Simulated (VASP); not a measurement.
# In2WSe3 (P-4m2) in VASP: further runs, part 2 of 2

VASP 6.6.1.

## (4) Relaxation of cell and atoms, PBE

This run uses another cell than the first one, of 24.37 Å³/atom, 0.944 times its volume.

Contents of INCAR:

```
ALGO = Fast
EDIFF = 1E-4
EDIFFG = -0.08
ENCUT = 520
GGA = PE
IBRION = 2
ISIF = 3
ISMEAR = 0
KPAR = 2
LASPH = T
LCHARG = F
LREAL = F
LWAVE = F
NELM = 60
NSW = 24
PREC = Normal
SIGMA = 0.15
```

Contents of KPOINTS:

```
k-points
0
Gamma
  3 3 3
```

Contents of POSCAR:

```
In2WSe3
1.0
   -2.9783407200      2.9783407200      4.1216490800
    2.9783407200     -2.9783407200      4.1216490800
    2.9783407200      2.9783407200     -4.1216490800
In W Se
2 1 3
Direct
    0.7500000000      0.2500000000      0.5000000000
    0.2500000000      0.7500000000      0.5000000000
    0.0000000000      0.0000000000      0.0000000000
    0.5000000000      0.0000000000      0.5000000000
    0.0000000000      0.5000000000      0.5000000000
    0.5000000000      0.5000000000      0.0000000000
```

Started as:

```console
$ cat potpaw_PBE.64/In_d/POTCAR potpaw_PBE.64/W_sv/POTCAR potpaw_PBE.64/Se/POTCAR > POTCAR
$ mpirun -np 2 vasp_std > vasp.out
```

Wall time 1.8 min (2 MPI ranks of Intel Xeon 6975P-C (Granite Rapids), shared host); peak memory 0.22 GiB.

Results (log left out):

```yaml
Free_energy: -24.5561 eV
Relaxed_volume: 27.50 Å³/atom
Relaxed_cell: a = 7.263 Å, b = 7.263 Å, c = 7.263 Å, α = 138.73°, β = 138.73°, γ = 59.79°
Space_group_after_relaxing_to_0.05_Å: I4/mmm (No. 139)
Energy_gained_by_relaxing: 2072.1 meV/atom
Ionic_steps: 10
Pressure_after_relaxing: -0.3 GPa
Band_gap_on_the_k_mesh: none (metal or under the smearing width)
```

Stress tensor (GPa, compression positive):
```
-0.27  0.00  0.00
 0.00 -0.27  0.00
 0.00  0.00 -0.41
```

The path:
```
step  energy change (eV)  largest force (eV/Å)  pressure (GPa)  volume (Å³)
   1              0.0000                0.0000           27.83       146.24
   2             -9.5006                0.0000           -8.43       227.46
   3            -10.1445                0.0000           -5.76       189.93
   4            -10.4464                0.0000           -6.62       201.46
   5            -10.5083                0.0000           -7.36       209.90
   6            -10.5048                0.0000           -7.17       206.74
   7            -12.3828                0.0000           -2.50       170.08
   8            -12.4300                0.0000            0.03       165.05
   9            -12.4304                0.0000           -0.39       165.85
  10            -12.4327                0.0000           -0.32       164.99
```

Final structure:
```cif
data_structure
_symmetry_space_group_name_H-M 'P 1'
_symmetry_Int_Tables_number 1
_cell_length_a 7.2625
_cell_length_b 7.2625
_cell_length_c 7.2625
_cell_angle_alpha 138.728
_cell_angle_beta 138.728
_cell_angle_gamma 59.791
_cell_volume 164.99
loop_
_atom_site_label
_atom_site_type_symbol
_atom_site_fract_x
_atom_site_fract_y
_atom_site_fract_z
_atom_site_occupancy
In1 In 0.75000 0.25000 0.50000 1
In2 In 0.25000 0.75000 0.50000 1
W1 W 0.00000 0.00000 0.00000 1
Se1 Se 0.50000 0.00000 0.50000 1
Se2 Se 0.00000 0.50000 0.50000 1
Se3 Se 0.50000 0.50000 0.00000 1
```

Levels at points of the mesh, in eV from the Fermi level:
| k point | band 26 | band 27 | band 28 | band 29 | band 30 | band 31 | band 32 | band 33 |
| --- | --- | --- | --- | --- | --- | --- | --- | --- |
| (0.00, 0.00, 0.00) | -1.15 | -1.15 | -0.97 | -0.04 | 0.21 | 0.52 | 1.16 | 1.16 |

Caveat: the k mesh is coarse (spacing up to 0.50 Å⁻¹), so the values aren't converged; the relaxation stopped at a loose force limit of 0.08 eV/Å, so its end isn't a converged minimum. Spin-orbit coupling is left out, which matters for the levels of W.

## (5) Relaxation of cell and atoms, PBE

This run uses another cell than the first one, of 30.67 Å³/atom, 1.188 times its volume.

INCAR is that of step 4.

Contents of KPOINTS:

```
k-points
0
Gamma
  4 4 4
```

Contents of POSCAR:

```
In2WSe3
1.0
   -2.8616051800      2.8616051800      5.6179936400
    2.8616051800     -2.8616051800      5.6179936400
    2.8616051800      2.8616051800     -5.6179936400
In W Se
2 1 3
Direct
    0.5000000000      0.0000000000      0.5000000000
    0.0000000000      0.5000000000      0.5000000000
    0.0000000000      0.0000000000      0.0000000000
    0.2146603300      0.2146603300      0.0000000000
    0.7853396700      0.7853396700      0.0000000000
    0.5000000000      0.5000000000      0.0000000000
```

Potentials or basis: VASP PAW PBE potentials, release 64 (In_d, W_sv, Se).

Started as:

```console
$ cat potpaw_PBE.64/In_d/POTCAR potpaw_PBE.64/W_sv/POTCAR potpaw_PBE.64/Se/POTCAR > POTCAR
$ mpirun -np 2 vasp_std > vasp.out
```

OUTCAR:

```text
EDIFF = 1E-4
   EDIFFG = -0.08
   ENCUT = 520
   GGA = PE
   IBRION = 2
   ISIF = 3
   ISMEAR = 0
   LASPH = T
   LREAL = F
   NELM = 60
   NSW = 24
   PREC = Normal

 ion  position               nearest neighbor table
   1  0.500  0.000  0.500-   3 2.86   6 2.86   6 2.86   3 2.86
   2  0.000  0.500  0.500-   3 2.86   6 2.86   3 2.86   6 2.86
   3  0.000  0.000  0.000-   4 2.41   5 2.41   1 2.86   2 2.86   2 2.86   1 2.86
   4  0.215  0.215  0.000-   3 2.41
   5  0.785  0.785  0.000-   3 2.41
   6  0.500  0.500  0.000-   1 2.86   2 2.86   1 2.86   2 2.86

  LATTYP: Found a body centered tetragonal cell.
 ALAT       =     5.7232103600
 C/A-ratio  =     1.9632315734

  Lattice vectors:

 A1 = (  -2.8616051800,   2.8616051800,   5.6179936400)
 A2 = (   2.8616051800,  -2.8616051800,   5.6179936400)
 A3 = (   2.8616051800,   2.8616051800,  -5.6179936400)

Analysis of symmetry for initial positions (statically):
=====================================================================
 Subroutine PRICEL returns:
 Original cell was already a primitive cell.

 Routine SETGRP: Setting up the symmetry group for a
 body centered tetragonal supercell.

 Subroutine GETGRP returns: Found 16 space group operations
 (whereof 16 operations were pure point group operations)
 out of a pool of 16 trial point group operations.

The static configuration has the point symmetry D_4h.

Analysis of symmetry for dynamics (positions and initial velocities):
=====================================================================
 Subroutine PRICEL returns:
 Original cell was already a primitive cell.

 Routine SETGRP: Setting up the symmetry group for a
 body centered tetragonal supercell.

 Subroutine GETGRP returns: Found 16 space group operations
 (whereof 16 operations were pure point group operations)
 out of a pool of 16 trial point group operations.

The dynamic configuration has the point symmetry D_4h.

 Subroutine INISYM returns: Found 16 space group operations
 (whereof 16 operations are pure point group operations),
[... 116 lines left out ...]
   LORBIT       =      0    0 simple, 1 ext, 2 COOP (PROOUT), +10 PAW based schemes
   GGA     = PE    functional components
   LHFCALC =     F    Hartree Fock is set to
   AEXX    =    0.0000 exact exchange contribution
   IVDW    =     0    specifies the selected vdW correction
   LEPSILON=     F    determine dielectric tensor
   LRPA    =     F    only Hartree local field effects (RPA)
 conjugate gradient relaxation of ions
 non-spin polarized calculation
 RMM-DIIS sequential band-by-band and
 Gauss-broadening in eV      SIGMA  =   0.15
  energy-cutoff  :      520.00
  volume of cell :      184.02
 maximum number of plane-waves:      5000
   NGX = 25   NGY = 25   NGZ = 25

--------------------------------------- Ionic step        1  -------------------------------------------

 number of electron      57.9999997 magnetization

 Free energy of the ion-electron system (eV)
  ---------------------------------------------------
  ext. energy  EPLUGINS =         0.00000000
  ---------------------------------------------------
  free energy    TOTEN  =       -26.80465932 eV

  energy without entropy =      -26.74641840  energy(sigma->0) =      -26.77553886

------------------------ aborting loop because EDIFF is reached ----------------------------------------

  FORCE on cell =-STRESS in cart. coord.  units (eV):
  Direction    XX          YY          ZZ          XY          YZ          ZX
  --------------------------------------------------------------------------------------
  -------------------------------------------------------------------------------------
  Total       -1.0981500     -1.0981500     -1.6074054      0.0000000      0.0000000      0.0000000
  in kB       -9.5611818     -9.5611818    -13.9950789      0.0000000      0.0000000      0.0000000
  external PRESSURE =     -11.0391475 kB  Pullay stress =       0.0000000 kB
[... 101 lines left out ...]
  FREE ENERGIE OF THE ION-ELECTRON SYSTEM (eV)
  ---------------------------------------------------
  free  energy   TOTEN  =       -26.9083364468 eV

  energy  without entropy=      -26.8545955581  energy(sigma->0) =      -26.88146600

[... ionic steps 4 to 14 ...]

--------------------------------------- Ionic step       15  -------------------------------------------

 number of electron      57.9999984 magnetization

------------------------ aborting loop because EDIFF is reached ----------------------------------------
[... 75 lines left out ...]
--------------------------------------- Ionic step       17  -------------------------------------------

 number of electron      57.9999986 magnetization

 Free energy of the ion-electron system (eV)
  ---------------------------------------------------
  ext. energy  EPLUGINS =         0.00000000
  ---------------------------------------------------
  free energy    TOTEN  =       -27.42828194 eV

  energy without entropy =      -27.38968427  energy(sigma->0) =      -27.40898311

 E-fermi :   2.1953     XC(G=0):  -7.9950

 val. band max:        2.1226759521   @ k =   0.2500   0.0000   0.0000
 cond. band min:       2.2251483303   @ k =  -0.2500   0.5000   0.2500
 fundamental gap:      0.1024723782
 Fermi energy:         2.1953265166

 k-point     1 :       0.0000    0.0000    0.0000
  band No.  band energies     occupation
      1     -71.9372      2.00000
      2     -36.3012      2.00000
      3     -36.1082      2.00000
      4     -36.1082      2.00000
      5     -12.6256      2.00000
      6     -12.3880      2.00000
[... 503 lines left out ...]
  FREE ENERGIE OF THE ION-ELECTRON SYSTEM (eV)
  ---------------------------------------------------
  free  energy   TOTEN  =       -27.4282819444 eV

  energy  without entropy=      -27.3896842667  energy(sigma->0) =      -27.40898311

 reached required accuracy - stopping structural energy minimisation
```

CONTCAR:

```text
In2WSe3
   1.00000000000000
    -2.8150723576387668    2.8150723576387668    6.6447622723395598
     2.8150723576387668   -2.8150723576387668    6.6447622723395598
     2.8150723576387668    2.8150723576387668   -6.6447622723395598
  In              W               Se
     2     1     3
Direct
     0.5000000000000000    0.0000000000000000    0.5000000000000000
     0.0000000000000000    0.5000000000000000    0.5000000000000000
     0.0000000000000000    0.0000000000000000    0.0000000000000000
     0.1757613425548912    0.1757613425548912    0.0000000000000000
     0.8242386574451088    0.8242386574451088    0.0000000000000000
     0.5000000000000000    0.5000000000000000    0.0000000000000000

  0.00000000E+00  0.00000000E+00  0.00000000E+00
  0.00000000E+00  0.00000000E+00  0.00000000E+00
  0.00000000E+00  0.00000000E+00  0.00000000E+00
  0.00000000E+00  0.00000000E+00  0.00000000E+00
  0.00000000E+00  0.00000000E+00  0.00000000E+00
  0.00000000E+00  0.00000000E+00  0.00000000E+00
```

It took 3.6 min on 2 MPI ranks of Intel Xeon 6975P-C (Granite Rapids), shared host; peak memory 0.29 GiB.

Results:

```yaml
Free_energy: -27.4283 eV
Relaxed_volume: 35.10 Å³/atom
Relaxed_cell: a = 7.746 Å, b = 7.746 Å, c = 7.746 Å, α = 137.38°, β = 137.38°, γ = 61.85°
Space_group_after_relaxing_to_0.05_Å: I4/mmm (No. 139)
Energy_gained_by_relaxing: 103.9 meV/atom
Ionic_steps: 17
Pressure_after_relaxing: 0.3 GPa
Largest_force_after_relaxing: 0.005 eV/Å
Band_gap_on_the_k_mesh: 0.10 eV, indirect (least direct gap 0.11 eV)
```

Forces in eV/Å, atoms in the order of the input:
```
In   0.000  0.000  0.000
In   0.000  0.000  0.000
W    0.000  0.000  0.000
Se   0.000  0.000  0.005
Se   0.000  0.000 -0.005
Se   0.000  0.000  0.000
```

Step by step:
```csv
step,energy change (eV),largest force (eV/Å),pressure (GPa),volume (Å³)
1,0.0000,1.6309,-1.10,184.02
2,-0.0739,0.4318,2.83,178.45
3,-0.1037,0.3647,1.24,180.30
4,-0.2534,0.2766,1.46,181.98
5,-0.4566,0.3911,3.14,186.41
6,-0.5516,0.7634,0.19,198.26
7,-0.5518,0.7193,0.22,197.84
8,-0.5947,0.2975,-0.47,203.97
9,-0.5950,0.2880,-0.33,204.15
10,-0.5979,0.0298,0.15,202.67
11,-0.5980,0.0556,0.18,202.83
12,-0.6005,0.0794,0.23,202.85
13,-0.6027,0.1744,0.41,202.87
14,-0.6041,0.1596,0.38,203.22
15,-0.6081,0.1416,0.45,204.28
16,-0.6149,0.1056,0.26,206.39
17,-0.6236,0.0046,0.28,210.63
```

Final structure:
```cif
data_structure
_symmetry_space_group_name_H-M 'P 1'
_symmetry_Int_Tables_number 1
_cell_length_a 7.7461
_cell_length_b 7.7461
_cell_length_c 7.7461
_cell_angle_alpha 137.380
_cell_angle_beta 137.380
_cell_angle_gamma 61.855
_cell_volume 210.63
loop_
_atom_site_label
_atom_site_type_symbol
_atom_site_fract_x
_atom_site_fract_y
_atom_site_fract_z
_atom_site_occupancy
In1 In 0.50000 0.00000 0.50000 1
In2 In 0.00000 0.50000 0.50000 1
W1 W 0.00000 0.00000 0.00000 1
Se1 Se 0.17576 0.17576 0.00000 1
Se2 Se 0.82424 0.82424 0.00000 1
Se3 Se 0.50000 0.50000 0.00000 1
```

Caveat: spin-orbit coupling is left out, which moves the levels of the heavy elements; the relaxation stopped at a loose force limit of 0.08 eV/Å, so its end isn't a converged minimum. A k mesh can miss the band edges.

## (6) Overview

```tsv
k mesh	mesh quality	gap on the mesh (eV)	pressure (GPa)	relaxed volume (Å³/atom)
4 × 4 × 2	coarse	none	-0.2	23.41
3 × 3 × 4	coarse	none	0.2	26.84
3 × 3 × 3	coarse	none	-0.3	27.50
4 × 4 × 4	not flagged	0.10	0.3	35.10
```

Alike in all rows: task relaxation of cell and atoms; level PBE; potentials or basis VASP PAW PBE potentials, release 64 (In_d, W_sv, Se); no spin polarisation; cell relaxed; cutoff (eV) 520; smearing gaussian 0.15 eV.

Caveats: some runs use coarse meshes; the relaxation stopped at a loose force limit of 0.08 eV/Å, so its end isn't a converged minimum; this functional lacks dispersion, which binds the layers, so the pressure and a relaxed spacing across them are unreliable (some runs); spin-orbit coupling is left out, which moves the levels of the heavy elements (some runs).

Total energies depend on the potentials used, so only differences within one code and one set of settings carry meaning.
